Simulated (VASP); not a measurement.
## A VASP study of AlCl2 (optPBE-vdW): structure first, properties next

Wanted: the relaxed cell of AlCl2 and its properties. The steps: relaxing cell and atoms (optPBE-vdW), second relaxation, single point with fields (optPBE-vdW), band structure (optPBE-vdW), density of states (optPBE-vdW), core-level energies (optPBE-vdW), band structure (HSE06), relaxing the atoms (optPBE-vdW), changed input and total energy, forces and stress (optPBE-vdW), changed input. The cell is generated by rule, not measured, and may not be a known phase.

Main program and level: VASP 6.6.1; optPBE-vdW; plane waves and PAW (Al, Cl), in the first sound run; inputs show where later runs differ.

## Step 1: Starting point

Before any relaxation, the start is as follows. Symmetry: I4/mmm, No. 139, tetragonal system. The conventional cell has a = 4.553 Å, b = 4.553 Å, c = 7.131 Å, α = 90.00°, β = 90.00°, γ = 90.00°. Al has 2 Cl at 1.71 Å nearest. Nearest to Cl lie 1 Al at 1.71 Å. Farther neighbours and most contacts between anions are not listed.

As a file:

```
Al Cl
1.0
    -2.27656    2.27656    3.56547
     2.27656   -2.27656    3.56547
     2.27656    2.27656   -3.56547
Al Cl
1 2
Direct
  0.50000 0.50000 0.00000
  0.73954 0.73954 0.00000
  0.26046 0.26046 0.00000
```

## Step 2: Relaxing cell and atoms (optPBE-vdW)

Properties are meant for the cell that this level of theory prefers, so cell and atoms are relaxed first (ISIF = 3) until forces and stress are small; EDIFFG sets the threshold. optPBE-vdW pairs nonlocal correlation with a PBE-like exchange and tends to long distances. LUSE_VDW switches on a nonlocal correlation term for dispersion.

Contents of INCAR:

```
SYSTEM = AlCl2
PREC = Accurate
ENCUT = 400
EDIFF = 1E-06
NELM = 100
ISMEAR = 0
SIGMA = 0.05
LREAL = .FALSE.
ALGO = Normal
GGA = OR
AGGAC = 0
LUSE_VDW = .TRUE.
LASPH = .TRUE.
LORBIT = 11
LWAVE = .FALSE.
LCHARG = .FALSE.
IBRION = 2
NSW = 60
ISIF = 3
EDIFFG = -0.01
```

Contents of POSCAR:

```
AlCl2
1.0
   -2.2765565700      2.2765565700      3.5654746100
    2.2765565700     -2.2765565700      3.5654746100
    2.2765565700      2.2765565700     -3.5654746100
Al Cl
1 2
Direct
    0.5000000000      0.5000000000      0.0000000000
    0.7395361100      0.7395361100      0.0000000000
    0.2604638900      0.2604638900      0.0000000000
```

Contents of KPOINTS:

```
Automatic mesh
0
Gamma
7 7 7
0 0 0
```

Potentials, in the order of the species: Al and Cl (PBE family, release 64).

Started as:

```bash
> mpirun -np 1 vasp_std
```

Output:

```text
[banner, memory and clock lines left out]
running    1 mpi-ranks, on    1 nodes
 distrk:  each k-point on    1 cores,    1 groups
 distr:  one band on    1 cores,    1 groups

 POSCAR found type information on POSCAR AlCl
 POSCAR found :  2 types and       3 ions
|                                                                             |
|               ----> ADVICE to this user running VASP <----                  |
|                                                                             |
|     You have switched on vdW-DFT.                                           |
|     This routine was written and supplied by Jiri Klimes. We recommend      |
|     that you carefully read and cite the following publications:            |
|       J. Klimes, D.R. Bowler, A. Michelides                                 |
|          J. Phys.: Cond Matt. 22 022201 (2010)                              |
|       J. Klimes, D.R. Bowler, A. Michelides                                 |
|          Phys. Rev. B. 83, 195131 (2011)                                    |
|     and references therein.                                                 |
|                                                                             |

|                                                                             |
|               ----> ADVICE to this user running VASP <----                  |
|                                                                             |
|     You enforced a specific xc type in the INCAR file but a different       |
|     [... a line on the potential file left out ...]
|     I HOPE YOU KNOW WHAT YOU ARE DOING!                                     |
|                                                                             |

 LDA part: xc-table for (Slater+PW92), standard interpolation
 POSCAR, INCAR and KPOINTS ok, starting setup
 FFT: planning ... GRIDC
 FFT: planning ... GRID_SOFT
 FFT: planning ... GRID
 WAVECAR not read
 entering main loop
       N       E                     dE             d eps       ncg     rms          rms(c)
DAV:   1     0.101998406732E+03    0.10200E+03   -0.61983E+03   960   0.930E+02
DAV:   2     0.676811341139E+01   -0.95230E+02   -0.91047E+02  1512   0.196E+02
DAV:   3    -0.796240667751E-02   -0.67761E+01   -0.67153E+01  1192   0.598E+01
DAV:   4    -0.100048580110E+00   -0.92086E-01   -0.91681E-01  1136   0.862E+00
DAV:   5    -0.102140313516E+00   -0.20917E-02   -0.20916E-02  1228   0.126E+00    0.160E+01
DAV:   6     0.108667790625E+01    0.11888E+01   -0.22999E+00   984   0.107E+01    0.781E+00
DAV:   7     0.123238642494E+01    0.14571E+00   -0.10224E+00  1048   0.731E+00    0.313E+00
DAV:   8     0.123644715820E+01    0.40607E-02   -0.43467E-02  1144   0.179E+00    0.123E+00
DAV:   9     0.123657226699E+01    0.12511E-03   -0.37730E-03  1184   0.517E-01    0.196E-01
DAV:  10     0.123652698099E+01   -0.45286E-04   -0.30197E-04  1160   0.147E-01    0.835E-02
DAV:  11     0.123649878587E+01   -0.28195E-04   -0.84496E-05  1072   0.733E-02    0.164E-02
DAV:  12     0.123649434621E+01   -0.44397E-05   -0.73288E-06  1096   0.220E-02    0.880E-03
DAV:  13     0.123649394763E+01   -0.39858E-06   -0.10386E-06   816   0.831E-03
   1 F= 0.12364939E+01 E0= 0.12378105E+01  d E =0.123649E+01
 curvature:   0.00 expect dE= 0.000E+00 dE for cont linesearch  0.000E+00
 trial: gam= 0.00000 g(F)=  0.223E+02 g(S)=  0.442E+02 ort = 0.000E+00 (trialstep = 0.100E+01)
 search vector abs. value=  0.665E+02
 bond charge predicted
       N       E                     dE             d eps       ncg     rms          rms(c)
DAV:   1    -0.437192665845E+02   -0.44956E+02   -0.13453E+03  1284   0.216E+02    0.157E+02
DAV:   2    -0.100043216264E+02    0.33715E+02   -0.40446E+02  1176   0.109E+02    0.655E+01
DAV:   3    -0.264656961528E+01    0.73578E+01   -0.19922E+01  1060   0.321E+01    0.553E+01
DAV:   4     0.112091549082E+01    0.37675E+01   -0.59322E+00  1064   0.164E+01    0.224E+01
DAV:   5     0.100346703640E+01   -0.11745E+00   -0.79277E-01   988   0.672E+00    0.889E+00
DAV:   6     0.535230456031E+00   -0.46824E+00   -0.64307E-01   980   0.581E+00    0.226E+00
DAV:   7     0.528628688115E+00   -0.66018E-02   -0.21174E-02   992   0.115E+00    0.155E+00
DAV:   8     0.518768312040E+00   -0.98604E-02   -0.18078E-02   960   0.959E-01    0.138E-01
DAV:   9     0.518371538032E+00   -0.39677E-03   -0.78426E-04  1012   0.214E-01    0.110E-01
DAV:  10     0.518168194747E+00   -0.20334E-03   -0.15914E-04   960   0.101E-01    0.409E-02
DAV:  11     0.518133989984E+00   -0.34205E-04   -0.63017E-05   960   0.594E-02    0.139E-02
DAV:  12     0.518133553592E+00   -0.43639E-06   -0.27853E-06   880   0.132E-02
   2 F= 0.51813355E+00 E0= 0.52657348E+00  d E =-.718360E+00
[... from here on, the cycles between the ionic steps are left out ...]
   3 F= -.47386769E+00 E0= -.46445660E+00  d E =-.171036E+01
   4 F= -.94335921E+00 E0= -.93205702E+00  d E =-.217985E+01
   5 F= -.27324220E+01 E0= -.27307115E+01  d E =-.396892E+01
   6 F= -.37288948E+01 E0= -.37282198E+01  d E =-.496539E+01
   7 F= -.37399337E+01 E0= -.37388657E+01  d E =-.497643E+01
   8 F= -.38164946E+01 E0= -.38157614E+01  d E =-.505299E+01
   9 F= -.38182191E+01 E0= -.38174679E+01  d E =-.505471E+01
  10 F= -.38182079E+01 E0= -.38174626E+01  d E =-.505470E+01
  11 F= -.39060647E+01 E0= -.39053852E+01  d E =-.878568E-01
  12 F= -.40120361E+01 E0= -.40108651E+01  d E =-.193828E+00
  13 F= -.40269434E+01 E0= -.40261795E+01  d E =-.208735E+00
  14 F= -.40277566E+01 E0= -.40268323E+01  d E =-.209549E+00
  15 F= -.40277522E+01 E0= -.40268769E+01  d E =-.209544E+00
  16 F= -.40283531E+01 E0= -.40275192E+01  d E =-.600940E-03
  17 F= -.40292856E+01 E0= -.40285176E+01  d E =-.153344E-02
  18 F= -.40293256E+01 E0= -.40285568E+01  d E =-.157344E-02
  19 F= -.40291874E+01 E0= -.40284071E+01  d E =0.138248E-03
 trial-energy change:    0.000138  1 .order    0.000157   -0.000650    0.000964
 step:   0.6148(harm=  0.5902)  dis= 0.00216  next Energy=    -4.029463 (dE=-0.138E-03)
 bond charge predicted
       N       E                     dE             d eps       ncg     rms          rms(c)
DAV:   1    -0.402971147012E+01   -0.52403E-03   -0.57444E-02   960   0.166E+00    0.186E-01
DAV:   2    -0.402961417597E+01    0.97294E-04   -0.22770E-03  1088   0.438E-01    0.648E-02
DAV:   3    -0.402948193587E+01    0.13224E-03   -0.14694E-04  1132   0.926E-02    0.273E-02
DAV:   4    -0.402946215780E+01    0.19778E-04   -0.84308E-05  1124   0.634E-02    0.102E-02
DAV:   5    -0.402946251613E+01   -0.35833E-06   -0.10095E-05  1088   0.237E-02    0.129E-02
DAV:   6    -0.402946239022E+01    0.12592E-06   -0.18595E-06   580   0.118E-02
  20 F= -.40294624E+01 E0= -.40286899E+01  d E =-.136781E-03
 curvature:  -0.54 expect dE=-0.181E-04 dE for cont linesearch -0.178E-07
 trial: gam= 0.08474 g(F)=  0.775E-05 g(S)=  0.257E-04 ort =-0.517E-05 (trialstep = 0.129E+01)
 search vector abs. value=  0.384E-04
 reached required accuracy - stopping structural energy minimisation
```

Wall time 16 min (1 MPI rank of Intel Xeon Platinum 8375C at 2.90GHz (Ice Lake), shared host); peak memory 0.39 GiB.

The logs omit lines about the potential files and the build; timing stands in the text.

Parts of OUTCAR (step 2):

```text
ion  position               nearest neighbor table
   1  0.500  0.500  0.000-   2 1.71   3 1.71
   2  0.740  0.740  0.000-   1 1.71
   3  0.260  0.260  0.000-   1 1.71

  LATTYP: Found a body centered tetragonal cell.
 ALAT       =     4.5531131400
 C/A-ratio  =     1.5661700030

 Subroutine GETGRP returns: Found 16 space group operations
 (whereof 16 operations were pure point group operations)

The static configuration has the point symmetry D_4h.

 Found     40 irreducible k-points:

   k-points           NKPTS =     40   k-points in BZ     NKDIM =     40   number of bands    NBANDS=     12

   dimension x,y,z NGX =    32 NGY =   32 NGZ =   32
   dimension x,y,z NGXF=    64 NGYF=   64 NGZF=   64

   ENCUT  =  400.0 eV  29.40 Ry    5.42 a.u.   7.83  7.83  7.83*2*pi/ulx,y,z

   NELECT =      17.0000    total number of electrons

 k-points in reciprocal lattice and weights: Automatic mesh
   0.00000000  0.00000000  0.00000000       0.003
   0.14285714 -0.00000000  0.00000000       0.023
   0.28571429  0.00000000  0.00000000       0.023
   0.42857143 -0.00000000  0.00000000       0.023
   0.14285714  0.14285714  0.00000000       0.023
   0.28571429  0.14285714  0.00000000       0.047
   0.42857143  0.14285714  0.00000000       0.047
  -0.42857143  0.14285714  0.00000000       0.047
  -0.28571429  0.14285714  0.00000000       0.047
[...]
-0.42857143  0.42857143  0.42857143       0.012
  -0.42857143 -0.42857143  0.42857143       0.006

 average (electrostatic) potential at core
       1 -80.9458       2 -94.6679       3 -94.6679

 E-fermi :   1.4414

 k-point     1 :       0.0000    0.0000    0.0000
  band No.  band energies     occupation
    ...
      5      -2.6238      2.00000
      6      -2.6238      2.00000
      7      -1.8025      2.00000
      8      -1.8025      2.00000
      9      -0.0281      2.00000
     10       3.1443      0.00000
     11       3.1443      0.00000
     12       6.5684      0.00000

 k-point     2 :       0.1429   -0.0000    0.0000
  band No.  band energies     occupation
    ...
      5      -2.6201      2.00000
      6      -2.6056      2.00000
      7      -1.9217      2.00000
      8      -1.8658      2.00000
      9       0.3259      2.00000
     10       3.1110      0.00000
     11       3.2738      0.00000
     12       6.8282      0.00000

 k-point     3 :       0.2857    0.0000    0.0000
  band No.  band energies     occupation
    ...
      5      -2.5964      2.00000
      6      -2.5427      2.00000
      7      -2.1469      2.00000
      8      -2.0284      2.00000
      9       1.0631      2.00000
     10       3.0850      0.00000
     11       3.6051      0.00000
     12       7.2038      0.00000

Total vdW correction in eV:      3.7358258

  Total        0.0281787      0.0281787      0.0027813      0.0000000      0.0000000      0.0000000
  in kB        0.4472434      0.4472434      0.0441444      0.0000000      0.0000000      0.0000000
  external PRESSURE =       0.3128771 kB  Pullay stress =       0.0000000 kB

  energy-cutoff  :      400.00
  volume of cell :      100.95
      direct lattice vectors                 reciprocal lattice vectors
    -2.570245430  2.570245430  3.820128394     0.000000000  0.194533952  0.130885653
     2.570245430 -2.570245430  3.820128394     0.194533952  0.000000000  0.130885653
     2.570245430  2.570245430 -3.820128394     0.194533952  0.194533952  0.000000000

 POSITION                                       TOTAL-FORCE (eV/Angst)
 -----------------------------------------------------------------------------------
      0.00000      0.00000      3.82013         0.000000      0.000000     -0.000000
      0.00000      0.00000      6.04314        -0.000000     -0.000000      0.008960
      0.00000      0.00000      1.59712        -0.000000     -0.000000     -0.008960
 -----------------------------------------------------------------------------------
    total drift:                               -0.000000     -0.000000      0.000000

  FREE ENERGIE OF THE ION-ELECTRON SYSTEM (eV)
  ---------------------------------------------------
  free  energy   TOTEN  =        -4.0294623902 eV

  energy  without entropy=       -4.0279174121  energy(sigma->0) =       -4.02868990

Total vdW correction in eV:      3.7358070

 reached required accuracy - stopping structural energy minimisation

 total charge
# of ion       s       p       d       tot
------------------------------------------
    1        0.508   0.190   0.000   0.698
    2        1.628   3.495   0.000   5.123
    3        1.628   3.495   0.000   5.123
--------------------------------------------------
tot          3.764   7.180   0.000  10.945

[... 3 further parts left out ...]
```

CONTCAR:

```
AlCl2
   1.00000000000000
    -2.5702454297619686    2.5702454297619686    3.8201283938370643
     2.5702454297619686   -2.5702454297619686    3.8201283938370643
     2.5702454297619686    2.5702454297619686   -3.8201283938370643
  Al              Cl
     1     2
Direct
     0.5000000000000000    0.5000000000000000    0.0000000000000000
     0.7909601676151635    0.7909601676151635    0.0000000000000000
     0.2090398323848362    0.2090398323848362    0.0000000000000000
```

This run has no spin polarisation. Its electron count is odd, so without a moment it is a metal by construction. The k-mesh is coarse for a metal. The PAW data sets were made with PBE, which is usual practice but a small mismatch for other functionals. After so large a change of volume the plane waves of the start cell no longer fit, so the final stress carries a basis-set error. The run keeps the 16 symmetry operations of its start, so it cannot find a distortion of lower symmetry.

The steps of the relaxation:

```tsv
step	energy less that of the first step (eV)	largest force (eV/Å)	pressure (GPa)	volume (Å³)
1	0.0000	15.2120	40.54	73.92
2	-0.7184	0.3169	-8.37	144.50
3	-1.7104	0.3866	-6.95	132.36
4	-2.1799	0.2969	-6.26	125.12
5	-3.9689	0.2397	-5.39	97.83
6	-4.9654	0.1530	-1.03	85.75
7	-4.9764	0.9177	4.96	79.81
8	-5.0530	0.2259	1.45	82.89
9	-5.0547	0.3242	2.00	82.38
10	-5.0547	0.2889	1.81	82.55
11	-5.1426	0.1745	1.19	85.92
12	-5.2485	0.0171	0.33	94.19
13	-5.2634	0.0387	0.14	98.06
14	-5.2643	0.0595	0.09	99.41
15	-5.2642	0.0546	0.10	99.07
16	-5.2648	0.0469	0.06	99.45
17	-5.2658	0.0268	-0.03	100.61
18	-5.2658	0.0216	-0.06	100.91
19	-5.2657	0.0508	0.15	101.00
20	-5.2660	0.0090	0.03	100.95
```

```tsv
cell as run	before	after	change
a (Å)	4.804	5.273	+9.8 %
b (Å)	4.804	5.273	+9.8 %
c (Å)	4.804	5.273	+9.8 %
α (°)	123.43	121.66	-1.4 %
β (°)	123.43	121.66	-1.4 %
γ (°)	84.16	87.15	+3.6 %
volume (Å³/atom)	24.64	33.65	+36.6 %
```

The atoms that moved most (Å, as changes of fractional coordinates times the final cell):

```tsv
atom	dx	dy	dz	length
Cl2	0.000	0.000	0.393	0.393
Cl3	0.000	0.000	-0.393	0.393
```

Final coordinates:

```
Al Cl
1.0
    -2.57025    2.57025    3.82013
     2.57025   -2.57025    3.82013
     2.57025    2.57025   -3.82013
Al Cl
1 2
Direct
  0.50000 0.50000 0.00000
  0.79096 0.79096 0.00000
  0.20904 0.20904 0.00000
```

This step gave:

| Property | Result |
| --- | --- |
| electrons | 17 |
| bands | 12 |
| irreducible k-points | 40 |
| symmetry operations | 16 |
| free energy (TOTEN) | -4.029 eV |
| energy at zero smearing | -4.029 eV |
| Fermi energy | 1.441 eV |
| pressure | 0.03129 GPa |
| metallic | yes |
| SCF cycles over all ionic steps | 167 |

It ends with a largest force of 0.009 eV/Å and a pressure of 0.03 GPa.

[end of part 1 of 4]

[Lines on the potential files, build, host, timing and source positions are cut from VASP's logs without a mark.]

[Logs are printed without paths, hosts, clocks, repeated set-up lines and the standing remarks that a program may print on its own settings, such as how far it seeks lower states.]

[Hosts, paths, dates, database ids (printed as entryN), source tags and the programs' standing remarks are cut or masked in the printed files.]

[A measured line is paired with the nearest computed mode of its activity, which favours agreement.]

[In band tables of VASP the shares of atoms and orbitals are scaled to a sum of 1 inside the atoms' spheres.]
